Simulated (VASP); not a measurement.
# Hf3Nb2Ga3 (P1) in VASP: a series of runs, part 2 of 2

VASP 6.6.1.

## 3. Single point, PBE

INCAR reads:

```
SYSTEM = Hf3Nb2Ga3
ALGO = Normal
EDIFF = 1E-6
ENCUT = 520
GGA = PE
ISIF = 2
ISMEAR = -1
LASPH = .True.
LCHARG = .False.
LREAL = Auto
LWAVE = .False.
NBANDS = 109
NELM = 100
PREC = Accurate
SIGMA = 0.1
```

KPOINTS reads:

```
k-points
0
Gamma
  2 2 3
  0 0 0
```

POSCAR reads:

```
Hf3Nb2Ga3
1.0
    3.8596500000      7.0347950000      0.0852460000
   -3.9919270000      7.1111640000     -0.1519140000
    0.1639560000     -0.0266100000      5.3542940000
Nb Hf Ga
4 6 6
Direct
    0.3494883532      0.3368489622      0.9573894502
    0.7109706278      0.6432308172      0.4958079187
    0.6730981754      0.6795532550      0.9966674834
    0.3264143229      0.3161630095      0.4928920736
    0.2587547427      0.7700450211      0.2727546923
    0.2313826409      0.0043587678      0.7601787861
    0.9970017426      0.2480449121      0.2562541549
    0.7483250109      0.2543651007      0.7565949696
    0.7407156353      0.0176468588      0.2396976632
    0.9934526171      0.7727165694      0.7858983095
    0.5835860442      0.3834488372      0.1888670795
    0.5861438621      0.0193913225      0.7008562462
    0.0302657804      0.6119209083      0.2309843868
    0.4140067955      0.5939336782      0.7200197482
    0.4006317976     -0.0186145046      0.2735352108
   -0.0186683908      0.4022272890      0.8216803862
```

Potentials or basis: VASP PAW PBE potentials, release 64 (Nb_sv, Hf_pv, Ga_d).

The run is started by

```console
cat potpaw_PBE.64/Nb_sv/POTCAR potpaw_PBE.64/Hf_pv/POTCAR potpaw_PBE.64/Ga_d/POTCAR > POTCAR
mpirun -np 1 vasp_std > vasp.out
```

OUTCAR:

```text
SYSTEM = Hf3Nb2Ga3
   EDIFF = 1E-6
   ENCUT = 520
   GGA = PE
   ISIF = 2
   ISMEAR = -1
   LASPH = .True.
   LREAL = Auto
   NELM = 100
   PREC = Accurate

 ion  position               nearest neighbor table
   1  0.349  0.337  0.957-  11 2.46   4 2.50  12 2.57  13 2.69  14 2.76  16 2.83   4 2.89   8 3.06
                             9 3.28  10 3.36   6 3.45
   2  0.711  0.643  0.496-   3 2.68   3 2.71  16 2.74  13 2.79  12 2.84  14 2.87  15 2.89   7 3.01
                            10 3.35   8 3.38   5 3.46
   3  0.673  0.680  0.997-  16 2.44  15 2.63   2 2.68   2 2.71  14 2.93  13 2.94  10 3.24   5 3.30
                             9 3.31   8 3.39   6 3.42   7 3.45
   4  0.326  0.316  0.493-   1 2.50  12 2.53  15 2.68  13 2.79  11 2.89   1 2.89  14 2.94   9 3.13
                             7 3.25   6 3.37
   5  0.259  0.770  0.273-  15 2.52  13 2.75  14 2.80  11 2.84   6 3.11  14 3.16   3 3.30   7 3.32
                             6 3.35  10 3.39  10 3.43   2 3.46   9 3.55
   6  0.231  0.004  0.760-  16 2.77  14 2.85  15 2.87  12 2.92  15 3.06   5 3.11   7 3.16   8 3.29
                            10 3.33   5 3.35   4 3.37   7 3.38   3 3.42   1 3.45
   7  0.997  0.248  0.256-  16 2.66  15 2.79  11 2.93   2 3.01  13 3.12   6 3.16  16 3.21   4 3.25
                             8 3.29   5 3.32   8 3.36   6 3.38   9 3.44   3 3.45
   8  0.748  0.254  0.757-  11 2.54  14 2.67  16 2.73  12 2.84   1 3.06   7 3.29   6 3.29   9 3.31
                            11 3.32   9 3.34  10 3.35   7 3.36   2 3.38   3 3.39
   9  0.741  0.018  0.240-  11 2.58  12 2.74  13 2.86  15 2.90  10 3.03   4 3.13  12 3.16   1 3.28
                             8 3.31   3 3.31   8 3.34   7 3.44   5 3.55  10 3.62
  10  0.993  0.773  0.786-  13 2.71  12 2.85  14 2.89   9 3.03  16 3.09  13 3.15   3 3.24   6 3.33
                             8 3.35   2 3.35   1 3.36   5 3.39   5 3.43   9 3.62
  11  0.584  0.383  0.189-   1 2.46   8 2.54   9 2.58   5 2.84   4 2.89   7 2.93   8 3.32
  12  0.586  0.019  0.701-   4 2.53   1 2.57   9 2.74   8 2.84   2 2.84  10 2.85  15 2.85   6 2.92
                             9 3.16
  13  0.030  0.612  0.231-   1 2.69  10 2.71   5 2.75   4 2.79   2 2.79   9 2.86  16 2.89   3 2.94
                             7 3.12  10 3.15
  14  0.414  0.594  0.720-   8 2.67   1 2.76   5 2.80   6 2.85   2 2.87  10 2.89   3 2.93   4 2.94
                             5 3.16
  15  0.401  0.981  0.274-   5 2.52   3 2.63   4 2.68   7 2.79  12 2.85   6 2.87   2 2.89   9 2.90
                             6 3.06
  16  0.981  0.402  0.822-   3 2.44   7 2.66   8 2.73   2 2.74   6 2.77   1 2.83  13 2.89  10 3.09
                             7 3.21

  LATTYP: Found a triclinic cell.
[... 189 lines left out ...]

 Free energy of the ion-electron system (eV)
  ---------------------------------------------------
  ext. energy  EPLUGINS =         0.00000000
  ---------------------------------------------------
  free energy    TOTEN  =      -121.39336054 eV

  energy without entropy =     -121.04705312  energy(sigma->0) =     -121.22020683

 E-fermi :   6.9521     XC(G=0): -11.8172

 val. band max:        6.9463759279   @ k =   0.5000   0.5000  -0.0000
 cond. band min:       6.9646280733   @ k =   0.0000   0.5000   0.3333
 fundamental gap:      0.0182521454
 Fermi energy:         6.9521245290

 k-point     1 :       0.0000    0.0000    0.0000
  band No.  band energies     occupation
      1     -47.6421      2.00000
      2     -47.6197      2.00000
      3     -47.4248      2.00000
      4     -47.3487      2.00000
      5     -24.4630      2.00000
      6     -24.3357      2.00000
[... 869 lines left out ...]
    106       8.8246      0.00000
    107       8.8892      0.00000
 [bands above 107 left out]

------------------------ aborting loop because EDIFF is reached ----------------------------------------

  FORCE on cell =-STRESS in cart. coord.  units (eV):
  Direction    XX          YY          ZZ          XY          YZ          ZX
  --------------------------------------------------------------------------------------
  -------------------------------------------------------------------------------------
  Total       14.0846241     -2.4624103     13.8075788      0.0552428      0.0462559     -7.5104686
  in kB       75.9704528    -13.2818896     74.4761099      0.2979718      0.2494975    -40.5103957
  external PRESSURE =      45.7215577 kB  Pullay stress =       0.0000000 kB

 VOLUME and BASIS-vectors are now :
 -----------------------------------------------------------------------------
  energy-cutoff  :      520.00
  volume of cell :      297.04
      direct lattice vectors                 reciprocal lattice vectors
     3.859650000  7.034795000  0.085246000     0.128169789  0.071873252 -0.003567540
    -3.991927000  7.111164000 -0.151914000    -0.126814433  0.069525671  0.004228768
     0.163956000 -0.026610000  5.354294000    -0.005638624  0.000828310  0.186942765

 POSITION                                       TOTAL-FORCE (eV/Angst)
 -----------------------------------------------------------------------------------
      0.16120      4.82849      5.10476        -0.980398     -2.469546      1.673285
      0.25766      9.56246      2.61759        -1.399497     -0.675509     -0.098364
      0.04861      9.54100      5.29060        -1.169523     -0.353063      0.458847
      0.07856      4.53143      2.61889        -2.127842      1.400520     -1.367132
     -2.03054      7.28895      1.36549         0.006867     -1.927652     -0.885805
      1.00029      1.63850      4.08928         0.498046      0.439479      0.413711
[... 8 lines left out ...]
     -2.32647      9.78988      1.34965        -0.485597      1.631922     -0.319991
      2.31665      9.74191      4.42207         1.963750      1.235142     -2.134204
 -----------------------------------------------------------------------------------
    total drift:                               -0.000508      0.001146     -0.004346

  FREE ENERGIE OF THE ION-ELECTRON SYSTEM (eV)
  ---------------------------------------------------
  free  energy   TOTEN  =      -121.3933605438 eV

  energy  without entropy=     -121.0470531198  energy(sigma->0) =     -121.22020683
```

stdout:

```text
POSCAR found type information on POSCAR NbHfGa
 POSCAR found :  3 types and      16 ions
 scaLAPACK will be used
 LDA part: xc-table for (Slater+PW92), standard interpolation
 POSCAR, INCAR and KPOINTS ok, starting setup
 FFT: planning ... GRIDC
 FFT: planning ... GRID_SOFT
 FFT: planning ... GRID
 WAVECAR not read
 entering main loop
```

It took 10 min on 1 thread of Intel Xeon Platinum 8488C (Sapphire Rapids), shared host; peak memory 0.5 GiB.

What came out:

| Property | Result |
| --- | --- |
| Free energy | -121.3934 eV |
| Pressure | 4.6 GPa |
| Largest force | 4.503 eV/Å |
| Band gap on the k mesh | none (metal or under the smearing width) |

Forces in eV/Å, atoms in the order of the input:
```
Nb  -0.980 -2.470  1.673
Nb  -1.399 -0.676 -0.098
Nb  -1.170 -0.353  0.459
Nb  -2.128  1.401 -1.367
Hf   0.007 -1.928 -0.886
Hf   0.498  0.439  0.414
Hf   0.040 -0.239  0.841
Hf   1.415 -0.099 -2.026
Hf   1.585 -0.581 -0.382
Hf   0.718 -0.128 -1.581
Ga  -0.835  2.960  3.289
Ga   2.392 -0.609  0.997
Ga  -0.517 -0.754  0.854
Ga  -1.104  0.168  0.268
Ga  -0.486  1.632 -0.320
Ga   1.964  1.235 -2.134
```

Caveat: the k mesh is coarse (spacing up to 0.46 Å⁻¹), so the values aren't converged; forces of over 1 eV/Å show positions far from the minimum, so gaps and moduli don't describe the material at rest. The run has no spin-orbit coupling, so splittings on Hf are missing.

## 4. Single point, PBE

INCAR reads:

```
SYSTEM = Hf3Nb2Ga3
PREC = Accurate
ENCUT = 520
EDIFF = 1E-6
ISMEAR = -1
SIGMA = 0.1
LREAL = Auto
LASPH = .TRUE.
NELM = 100
ALGO = Normal
ISIF = 2
LWAVE = .FALSE.
LCHARG = .FALSE.
GGA = PE
NBANDS = 109
```

KPOINTS reads:

```
Automatic mesh
0
G
  2 2 3
  0 0 0
```

POSCAR reads:

```
Hf3Nb2Ga3
1.0
    3.8596500000      7.0347950000      0.0852460000
   -3.9919270000      7.1111640000     -0.1519140000
    0.1639560000     -0.0266100000      5.3542940000
Nb Hf Ga
4 6 6
Direct
    0.3359969442      0.3514385650      0.9546371646
    0.7163307929      0.6348145218      0.4907724302
    0.6581205832      0.6933087638      1.0013044036
    0.3321103885      0.3191931665      0.4749137475
    0.2569499309      0.7729380684      0.2764921313
    0.2403468251     -0.0033433525      0.7557878765
    0.9953157631      0.2501282971      0.2544793585
    0.7499157881      0.2528970877      0.7579670236
    0.7373476664      0.0198051787      0.2373374986
    1.0006131339      0.7686647440      0.7982084414
    0.5817406481      0.3841308241      0.1890075119
    0.5934360925      0.0081333655      0.6907535371
    0.0372137362      0.6139922599      0.2202803391
    0.4130177003      0.5901103295      0.7149637121
    0.4143890661     -0.0239932335      0.2667911179
   -0.0189564332      0.4031284175      0.8264437497
```

The run is started by

```console
cat potpaw_PBE.64/Nb_sv/POTCAR potpaw_PBE.64/Hf_pv/POTCAR potpaw_PBE.64/Ga_d/POTCAR > POTCAR
mpirun -np 1 vasp_std > vasp.out
```

It took 12 min on 1 thread of Intel Xeon Platinum 8488C (Sapphire Rapids), shared host; peak memory 0.49 GiB.

The run converged. Its results:

* Free energy: -121.0229 eV
* Pressure: 5.0 GPa
* Largest force: 4.264 eV/Å
* Band gap on the k mesh: none (metal or under the smearing width)

Forces on the atoms (eV/Å):
```
Nb   0.971 -2.253  0.614
Nb  -1.476 -0.488  0.176
Nb   1.181 -0.514 -0.919
Nb  -1.804  0.773 -0.103
Hf  -0.024 -1.424 -1.114
Hf  -0.173  0.629  0.615
Hf   0.525 -0.274  0.943
Hf   1.477 -0.142 -2.128
Hf   1.842 -0.285 -0.539
Hf   0.020  0.000 -2.519
Ga  -0.887  2.957  2.941
Ga   1.068 -0.147  1.424
Ga  -1.116 -1.546  1.933
Ga  -0.928  0.537  0.292
Ga  -1.961  1.166  0.502
Ga   1.285  1.010 -2.119
```

Stress tensor (GPa, compression positive):
```
 6.82  0.03 -4.03
 0.03 -0.60 -0.86
-4.03 -0.86  8.74
```

Levels at points of the mesh, in eV from the Fermi level:
| k point | band 93 | band 94 | band 95 | band 96 | band 97 | band 98 |
| --- | --- | --- | --- | --- | --- | --- |
| (0.00, 0.00, 0.00) | -0.42 | -0.38 | -0.17 | 0.17 | 0.26 | 0.54 |
| (0.50, 0.00, 0.00) | -0.46 | -0.33 | -0.27 | -0.15 | 0.17 | 0.52 |
| (0.00, 0.50, 0.00) | -0.53 | -0.42 | -0.25 | -0.03 | 0.25 | 0.40 |
| (0.50, 0.50, 0.00) | -0.48 | -0.44 | -0.32 | -0.04 | 0.42 | 0.53 |

Caveat: the k mesh is coarse (spacing up to 0.46 Å⁻¹), so the values aren't converged; forces of over 1 eV/Å show positions far from the minimum, so gaps and moduli don't describe the material at rest. The run has no spin-orbit coupling, so splittings on Hf are missing.
